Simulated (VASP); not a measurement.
# BaTiO3 (Pm-3m) in VASP: a series of runs

Runs on BaTiO3. Level: PBE. Tasks: single point.

All numbers are computed with VASP 6.6.1; they aren't measurements. Logs are shortened: lines on timing, memory, paths and dates and some standing lists are left out, and cuts for length are marked.

## (1) The structure

It takes space group Pm-3m (No. 221, cubic). Conventional cell: a = 4.030 Å, b = 4.030 Å, c = 4.030 Å, α = 90.00°, β = 90.00°, γ = 90.00°. Around O (site symmetry 4/mmm) lie 2 Ti at 2.02 Å. Ba (site symmetry m-3m) is surrounded by 12 O at 2.85 Å. Ti (site symmetry m-3m) has 6 O at 2.02 Å as nearest neighbours.

The cell was built by a generator and needn't be a form met in nature.

## (2) Single point, PBE

Contents of INCAR:

```
SYSTEM = BaTiO3
  ALGO = Normal
  EDIFF = 1E-7
  ENCUT = 520
  GGA = PE
  ISIF = 2
  ISMEAR = 0
  LASPH = .TRUE.
  LCHARG = .TRUE.
  LELF = .TRUE.
  LREAL = .FALSE.
  LVHAR = .TRUE.
  LWAVE = .FALSE.
  NBANDS = 28
  NELM = 60
  PREC = Accurate
  SIGMA = 0.01
```

Contents of KPOINTS:

```
k-points
0
G
  6 6 6
  0 0 0
```

Contents of POSCAR:

```
BaTiO3
1.0
    4.0300000000      0.0000000000      0.0000000000
    0.0000000000      4.0300000000      0.0000000000
    0.0000000000      0.0000000000      4.0300000000
O Ba Ti
3 1 1
Direct
    0.5000000000      0.5000000000      0.0000000000
    0.5000000000      0.0000000000      0.5000000000
    0.0000000000      0.5000000000      0.5000000000
    0.0000000000      0.0000000000      0.0000000000
    0.5000000000      0.5000000000      0.5000000000
```

Potentials or basis: VASP PAW PBE potentials, release 64 (O, Ba_sv, Ti_sv).

On the command line:

```sh
cat potpaw_PBE.64/O/POTCAR potpaw_PBE.64/Ba_sv/POTCAR potpaw_PBE.64/Ti_sv/POTCAR > POTCAR
mpirun -np 1 vasp_std > vasp.out
```

OUTCAR:

```text
SYSTEM = BaTiO3
   EDIFF = 1E-7
   ENCUT = 520
   GGA = PE
   ISIF = 2
   ISMEAR = 0
   LASPH = .TRUE.
   LREAL = .FALSE.
   NELM = 60
   PREC = Accurate

 ion  position               nearest neighbor table
   1  0.500  0.500  0.000-   5 2.02   5 2.02   4 2.85   4 2.85   4 2.85   4 2.85
   2  0.500  0.000  0.500-   5 2.02   5 2.02   4 2.85   4 2.85   4 2.85   4 2.85
   3  0.000  0.500  0.500-   5 2.02   5 2.02   4 2.85   4 2.85   4 2.85   4 2.85
   4  0.000  0.000  0.000-   1 2.85   2 2.85   3 2.85   2 2.85   3 2.85   1 2.85   3 2.85   3 2.85
                             1 2.85   2 2.85   2 2.85   1 2.85   5 3.49   5 3.49   5 3.49   5 3.49
   5  0.500  0.500  0.500-   1 2.02   2 2.02   3 2.02   1 2.02   2 2.02   3 2.02   4 3.49   4 3.49
                             4 3.49   4 3.49   4 3.49   4 3.49   4 3.49   4 3.49

  LATTYP: Found a simple cubic cell.
 ALAT       =     4.0300000000

  Lattice vectors:

 A1 = (   4.0300000000,   0.0000000000,   0.0000000000)
 A2 = (   0.0000000000,   4.0300000000,   0.0000000000)
 A3 = (   0.0000000000,   0.0000000000,   4.0300000000)

Analysis of symmetry for initial positions (statically):
=====================================================================
 Subroutine PRICEL returns:
 Original cell was already a primitive cell.

 Routine SETGRP: Setting up the symmetry group for a
 simple cubic supercell.

 Subroutine GETGRP returns: Found 48 space group operations
 (whereof 48 operations were pure point group operations)
 out of a pool of 48 trial point group operations.

The static configuration has the point symmetry O_h .

Analysis of symmetry for dynamics (positions and initial velocities):
=====================================================================
 Subroutine PRICEL returns:
 Original cell was already a primitive cell.

 Routine SETGRP: Setting up the symmetry group for a
 simple cubic supercell.

 Subroutine GETGRP returns: Found 48 space group operations
 (whereof 48 operations were pure point group operations)
 out of a pool of 48 trial point group operations.

The dynamic configuration has the point symmetry O_h .

 Subroutine INISYM returns: Found 48 space group operations
 (whereof 48 operations are pure point group operations),
 and found     1 'primitive' translations

----------------------------------------------------------------------------------------

                                     Primitive cell

  volume of cell :      65.4508

  direct lattice vectors                    reciprocal lattice vectors
     4.030000000  0.000000000  0.000000000     0.248138958  0.000000000  0.000000000
     0.000000000  4.030000000  0.000000000     0.000000000  0.248138958  0.000000000
     0.000000000  0.000000000  4.030000000     0.000000000  0.000000000  0.248138958

  length of vectors
     4.030000000  4.030000000  4.030000000     0.248138958  0.248138958  0.248138958

  position of ions in fractional coordinates (direct lattice)
     0.500000000  0.500000000  0.000000000
     0.500000000  0.000000000  0.500000000
     0.000000000  0.500000000  0.500000000
     0.000000000  0.000000000  0.000000000
     0.500000000  0.500000000  0.500000000

  ion indices of the primitive-cell ions
   primitive index   ion index
                 1           1
                 2           2
                 3           3
                 4           4
                 5           5

----------------------------------------------------------------------------------------

 KPOINTS: k-points

Automatic generation of k-mesh.
 Grid dimensions read from file:
 generate k-points for:    6    6    6

 Generating k-lattice:

  Cartesian coordinates                     Fractional coordinates (reciprocal lattice)
     0.041356493  0.000000000  0.000000000     0.166666667  0.000000000  0.000000000
     0.000000000  0.041356493  0.000000000     0.000000000  0.166666667  0.000000000
     0.000000000  0.000000000  0.041356493     0.000000000  0.000000000  0.166666667

  Length of vectors
     0.041356493  0.041356493  0.041356493

  Shift w.r.t. Gamma in fractional coordinates (k-lattice)
     0.000000000  0.000000000  0.000000000

 Subroutine IBZKPT returns following result:
 ===========================================

 Found     20 irreducible k-points:

 Following reciprocal coordinates:
            Coordinates               Weight
  0.000000  0.000000  0.000000      1.000000
  0.166667  0.000000  0.000000      6.000000
  0.333333  0.000000  0.000000      6.000000
  0.500000  0.000000  0.000000      3.000000
  0.166667  0.166667  0.000000     12.000000
  0.333333  0.166667  0.000000     24.000000
[... 12 lines left out ...]
  0.500000  0.500000  0.333333      6.000000
  0.500000  0.500000  0.500000      1.000000
   k-points           NKPTS =     20   k-points in BZ     NKDIM =     20   number of bands    NBANDS=     28
   number of dos      NEDOS =    301   number of ions     NIONS =      5
   total plane-waves  NPLWV =  27000
   dimension x,y,z NGX =    30 NGY =   30 NGZ =   30
   dimension x,y,z NGXF=    60 NGYF=   60 NGZF=   60
   ions per type =               3   1   1
   NGX,Y,Z   is equivalent  to a cutoff of  12.38, 12.38, 12.38 a.u.
   NGXF,Y,Z  is equivalent  to a cutoff of  24.75, 24.75, 24.75 a.u.
 SYSTEM =  BaTiO3
   PREC   = accura    normal or accurate (medium, high low for compatibility)
   ISTART =      0    job   : 0-new  1-cont  2-samecut
   ICHARG =      2    charge: 1-file 2-atom 10-const
   ISPIN  =      1    spin polarized calculation?
   LNONCOLLINEAR =      F non collinear calculations
   LSORBIT =      F    spin-orbit coupling
   LASPH  =      T    aspherical Exc in radial PAW
   ENCUT  =  520.0 eV  38.22 Ry    6.18 a.u.   7.49  7.49  7.49*2*pi/ulx,y,z
   NELM   =     60;   NELMIN=  2; NELMDL= -5     # of ELM steps
   EDIFF  = 0.1E-06   stopping-criterion for ELM
   LREAL  =      F    real-space projection
   EDIFFG = 0.1E-05   stopping-criterion for IOM
   NSW    =      0    number of steps for IOM
   IBRION =     -1    ionic relax: 0-MD 1-quasi-New 2-CG
   NFREE  =      0    steps in history (QN), initial steepest desc. (CG)
   ISIF   =      2    stress and relaxation
   ISYM   =      2    0-nonsym 1-usesym 2-fastsym
   POTIM  = 0.5000    time-step for ionic-motion
   TEBEG  =    0.0;   TEEND  =   0.0 temperature during run
   PSTRESS=    0.0 pullay stress
   NELECT =      40.0000    total number of electrons
   NUPDOWN=      -1.0000    fix difference up-down
   EMIN   =  10.00;   EMAX   =-10.00  energy-range for DOS
   EFERMI =   0.00;   METHOD = LEGACY
   ISMEAR =     0;   SIGMA  =   0.01  broadening in eV -4-tet -1-fermi 0-gaus
   EFERMI_NEDOS =   21; number of points for ismear=-14 and -15
   IALGO  =     38    algorithm
   IMIX   =      4    mixing-type and parameters
     AMIX     =   0.40;   BMIX     =  1.00
     AMIX_MAG =   1.60;   BMIX_MAG =  1.00
  volume/ion in A,a.u.               =      13.09        88.34
  Fermi-wavevector in a.u.,A,eV,Ry     =   1.389280  2.625359 26.260590  1.930099
  Thomas-Fermi vector in A             =   2.513326
   LORBIT       =      0    0 simple, 1 ext, 2 COOP (PROOUT), +10 PAW based schemes
   GGA     = PE    functional components
   LHFCALC =     F    Hartree Fock is set to
   AEXX    =    0.0000 exact exchange contribution
   IVDW    =     0    specifies the selected vdW correction
   LEPSILON=     F    determine dielectric tensor
   LRPA    =     F    only Hartree local field effects (RPA)
 non-spin polarized calculation
 Gauss-broadening in eV      SIGMA  =   0.01
  energy-cutoff  :      520.00
  volume of cell :       65.45
 maximum number of plane-waves:      1791
 NGX is ok and might be reduce to    30
   NGX = 15   NGY = 15   NGZ = 15

 number of electron      39.9999976 magnetization

 Free energy of the ion-electron system (eV)
  ---------------------------------------------------
  ext. energy  EPLUGINS =         0.00000000
  ---------------------------------------------------
  free energy    TOTEN  =       -39.98505772 eV

  energy without entropy =      -39.98505772  energy(sigma->0) =      -39.98505772

 E-fermi :   3.8647     XC(G=0): -11.1522

 val. band max:        3.6768658348   @ k =   0.5000   0.5000   0.5000
 cond. band min:       5.3793514279   @ k =   0.0000   0.0000   0.0000
 fundamental gap:      1.7024855932
 Fermi energy:         3.8646541217

 k-point     1 :       0.0000    0.0000    0.0000
  band No.  band energies     occupation
      1     -53.0486      2.00000
      2     -29.2486      2.00000
      3     -29.2486      2.00000
      4     -29.2486      2.00000
      5     -21.1858      2.00000
      6     -13.1691      2.00000
[... 20 lines left out ...]
     27       8.7046      0.00000
     28      10.8364      0.00000

 k-point     2 :       0.1667    0.0000    0.0000
  band No.  band energies     occupation
      1     -53.0483      2.00000
      2     -29.2605      2.00000
      3     -29.2482      2.00000
      4     -29.2482      2.00000
      5     -21.1597      2.00000
      6     -13.1828      2.00000
[... 20 lines left out ...]
     27       9.2249      0.00000
     28      11.4854      0.00000

 k-point     3 :       0.3333    0.0000    0.0000
  band No.  band energies     occupation
      1     -53.0479      2.00000
      2     -29.2839      2.00000
      3     -29.2473      2.00000
      4     -29.2473      2.00000
      5     -21.1063      2.00000
      6     -13.2873      2.00000
[... 20 lines left out ...]
     27      10.4284      0.00000
     28      11.8699      0.00000

 k-point     4 :       0.5000    0.0000    0.0000
  band No.  band energies     occupation
      1     -53.0477      2.00000
      2     -29.2956      2.00000
      3     -29.2468      2.00000
      4     -29.2468      2.00000
      5     -21.0791      2.00000
      6     -13.3606      2.00000
[... 454 lines left out ...]
     27      11.2567      0.00000
     28      11.2804      0.00000

 k-point    19 :       0.5000    0.5000    0.3333
  band No.  band energies     occupation
      1     -53.0461      2.00000
      2     -29.2911      2.00000
      3     -29.2911      2.00000
      4     -29.2792      2.00000
      5     -20.9639      2.00000
      6     -12.4174      2.00000
[... 20 lines left out ...]
     27      10.9448      0.00000
     28      11.1253      0.00000

 k-point    20 :       0.5000    0.5000    0.5000
  band No.  band energies     occupation
      1     -53.0459      2.00000
      2     -29.2905      2.00000
      3     -29.2905      2.00000
      4     -29.2905      2.00000
      5     -20.9486      2.00000
      6     -12.2799      2.00000
[... 20 lines left out ...]
     27      11.1255      0.00000
     28      11.1255      0.00000

------------------------ aborting loop because EDIFF is reached ----------------------------------------

  FORCE on cell =-STRESS in cart. coord.  units (eV):
  Direction    XX          YY          ZZ          XY          YZ          ZX
  --------------------------------------------------------------------------------------
  -------------------------------------------------------------------------------------
  Total        0.1635655      0.1635655      0.1635655      0.0000000      0.0000000     -0.0000000
  in kB        4.0039357      4.0039357      4.0039357      0.0000000      0.0000000     -0.0000000
  external PRESSURE =       4.0039357 kB  Pullay stress =       0.0000000 kB

 VOLUME and BASIS-vectors are now :
 -----------------------------------------------------------------------------
  energy-cutoff  :      520.00
  volume of cell :       65.45
      direct lattice vectors                 reciprocal lattice vectors
     4.030000000  0.000000000  0.000000000     0.248138958  0.000000000  0.000000000
     0.000000000  4.030000000  0.000000000     0.000000000  0.248138958  0.000000000
     0.000000000  0.000000000  4.030000000     0.000000000  0.000000000  0.248138958

 POSITION                                       TOTAL-FORCE (eV/Angst)
 -----------------------------------------------------------------------------------
      2.01500      2.01500      0.00000         0.000000      0.000000      0.000000
      2.01500      0.00000      2.01500         0.000000      0.000000      0.000000
      0.00000      2.01500      2.01500         0.000000      0.000000      0.000000
      0.00000      0.00000      0.00000         0.000000      0.000000      0.000000
      2.01500      2.01500      2.01500         0.000000      0.000000      0.000000
 -----------------------------------------------------------------------------------
    total drift:                                0.000000      0.000000     -0.000000

  FREE ENERGIE OF THE ION-ELECTRON SYSTEM (eV)
  ---------------------------------------------------
  free  energy   TOTEN  =       -39.9850577206 eV

  energy  without entropy=      -39.9850577206  energy(sigma->0) =      -39.98505772
```

It took 17 s on 1 thread of Intel Xeon 6975P-C (Granite Rapids), shared host; peak memory 0.18 GiB.

What came out:

- Free energy: -39.9851 eV
- Pressure: 0.4 GPa
- Band gap on the k mesh: 1.70 eV, indirect (least direct gap 1.87 eV)

Caveat: spin-orbit coupling is left out, which moves the levels of the heavy elements.

## (3) Single point, PBE

This run uses another cell than the first one, of 13.03 Å³/atom, 0.996 times its volume.

Contents of INCAR:

```
SYSTEM = BaTiO3
PREC = Accurate ; ENCUT = 520
EDIFF = 1E-7 ; ISMEAR = 0
SIGMA = 0.01 ; LREAL = .False.
LASPH = .True. ; NELM = 80
ALGO = Normal ; ISIF = 2
LWAVE = .False. ; LCHARG = .False.
GGA = PE ; NBANDS = 28
```

Contents of KPOINTS:

```
Automatic mesh
0
Gamma
  6 6 6
  0 0 0
```

Edit POSCAR of step 2 so:

```diff
@@ -4,3 +4,3 @@
     0.0000000000      4.0300000000      0.0000000000
-    0.0000000000      0.0000000000      4.0300000000
+    0.0000000000      0.0000000000      4.0119476367
 O Ba Ti
```

Potentials or basis: VASP PAW PBE potentials, release 64 (O, Ba_sv, Ti_sv).

On the command line:

```sh
cat potpaw_PBE.64/O/POTCAR potpaw_PBE.64/Ba_sv/POTCAR potpaw_PBE.64/Ti_sv/POTCAR > POTCAR
mpirun -np 1 vasp_std > vasp.out
```

OUTCAR:

```text
SYSTEM = BaTiO3
   PREC = Accurate
   ENCUT = 520
   EDIFF = 1E-7
   ISMEAR = 0
   LREAL = .False.
   LASPH = .True.
   NELM = 80
   ISIF = 2
   GGA = PE

 ion  position               nearest neighbor table
   1  0.500  0.500  0.000-   5 2.01   5 2.01   4 2.85   4 2.85   4 2.85   4 2.85
   2  0.500  0.000  0.500-   5 2.02   5 2.02   4 2.84   4 2.84   4 2.84   4 2.84
   3  0.000  0.500  0.500-   5 2.02   5 2.02   4 2.84   4 2.84   4 2.84   4 2.84
   4  0.000  0.000  0.000-   2 2.84   3 2.84   2 2.84   3 2.84   3 2.84   3 2.84   2 2.84   2 2.84
                             1 2.85   1 2.85   1 2.85   1 2.85   5 3.48   5 3.48   5 3.48   5 3.48
[... 953 lines left out ...]
  -------------------------------------------------------------------------------------
  Total        0.3481725      0.3481725      0.6832819      0.0000000      0.0000000      0.0000000
  in kB        8.5612986      8.5612986     16.8013881      0.0000000      0.0000000      0.0000000
  external PRESSURE =      11.3079951 kB  Pullay stress =       0.0000000 kB

 VOLUME and BASIS-vectors are now :
 -----------------------------------------------------------------------------
  energy-cutoff  :      520.00
  volume of cell :       65.16
      direct lattice vectors                 reciprocal lattice vectors
     4.030000000  0.000000000  0.000000000     0.248138958  0.000000000  0.000000000
     0.000000000  4.030000000  0.000000000     0.000000000  0.248138958  0.000000000
     0.000000000  0.000000000  4.011947637     0.000000000  0.000000000  0.249255496

 POSITION                                       TOTAL-FORCE (eV/Angst)
 -----------------------------------------------------------------------------------
      2.01500      2.01500      0.00000         0.000000      0.000000      0.000000
      2.01500      0.00000      2.00597         0.000000      0.000000      0.000000
      0.00000      2.01500      2.00597         0.000000      0.000000      0.000000
      0.00000      0.00000      0.00000         0.000000      0.000000      0.000000
      2.01500      2.01500      2.00597         0.000000      0.000000      0.000000
 -----------------------------------------------------------------------------------
    total drift:                                0.000000      0.000000     -0.000000

  FREE ENERGIE OF THE ION-ELECTRON SYSTEM (eV)
  ---------------------------------------------------
  free  energy   TOTEN  =       -39.9828380619 eV

  energy  without entropy=      -39.9828380619  energy(sigma->0) =      -39.98283806
```

Run time: 32 s. Hardware: 1 thread of Intel Xeon 6975P-C (Granite Rapids), shared host; peak memory 0.21 GiB.

Results:

```
Free energy            : -39.9828 eV
Pressure               : 1.1 GPa
Band gap on the k mesh : 1.70 eV, indirect (least direct gap 1.86 eV)
```

Caveat: spin-orbit coupling is left out, which moves the levels of the heavy elements. A k mesh can miss the band edges.

## (4) Single point, PBE

This run uses another cell than the first one, of 13.03 Å³/atom, 0.996 times its volume.

Contents of INCAR:

```
PREC = Accurate ; ENCUT = 520
EDIFF = 1E-6 ; ISMEAR = 0
SIGMA = 0.01 ; LREAL = False
LASPH = True ; NELM = 60
ALGO = Normal ; ISIF = 2
LWAVE = False ; LCHARG = True
GGA = PE ; LELF = True
LVHAR = True ; NBANDS = 28
```

Contents of KPOINTS:

```
Automatic mesh
0
Gamma
  6 6 6
```

POSCAR is that of step 3.

On the command line:

```sh
cat potpaw_PBE.64/O/POTCAR potpaw_PBE.64/Ba_sv/POTCAR potpaw_PBE.64/Ti_sv/POTCAR > POTCAR
mpirun -np 1 vasp_std > vasp.out
```

It took 30 s on 1 thread of Intel Xeon 6975P-C (Granite Rapids), shared host; peak memory 0.21 GiB.

It converged, with:

```
Free energy            : -39.9828 eV
Pressure               : 1.1 GPa
Band gap on the k mesh : 1.70 eV, indirect (least direct gap 1.86 eV)
```

Stress tensor (GPa, compression positive):
```
0.86 0.00 0.00
0.00 0.86 0.00
0.00 0.00 1.69
```

Levels at points of the mesh, in eV from the valence-band top:
```
           k point  band 17  band 18  band 19  band 20  band 21  band 22  band 23  band 24
(0.00, 0.00, 0.00)    -1.06    -0.17    -0.17    -0.16     1.70     1.71     1.71     3.77
(0.50, 0.00, 0.00)    -1.80    -1.80    -0.72    -0.71     1.86     3.39     3.39     3.80
(0.50, 0.50, 0.00)    -1.73    -0.91    -0.91    -0.10     3.40     3.40     3.80     4.65
(0.00, 0.00, 0.50)    -1.85    -1.85    -0.72    -0.72     1.86     3.43     3.43     3.78
(0.50, 0.00, 0.50)    -1.73    -0.87    -0.87    -0.09     3.39     3.43     3.82     4.61
(0.50, 0.50, 0.50)    -2.39    -0.01     0.00     0.00     4.04     4.06     4.06     6.63
```

Caveat: spin-orbit coupling is left out, which moves the levels of the heavy elements.
